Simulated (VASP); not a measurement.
Energy against volume of VN (rock salt). Method: SCAN meta-GGA, VASP's PBE PAW potentials (set 64) (plane waves; VASP). Run with 520 eV cut-off, 15×15×15 Γ-centred mesh, first-order Methfessel-Paxton smearing of 0.10 eV, potentials V_sv N.

```csv
V (Å³/atom),E (eV/atom)
8.335,-14.53733
8.593,-14.54594
8.851,-14.53901
9.108,-14.51883
```

Question: Fit these four points and predict the energy of the run at 8.077 Å³/atom.

Answer: A cubic in V^(−2/3), the third-order Birch-Murnaghan form, passes through the four points with V0 = 8.60 Å³/atom and B0 = 320 GPa, and gives -14.5106 eV/atom there. The run gave -14.5099 eV/atom, +0.7 meV/atom from the fit; all five points give B0 = 323 GPa.

The compound is VN in the rock salt structure, which distorts at low temperature. It was relaxed first. The run is not spin-polarised, so no magnetic state was tried.
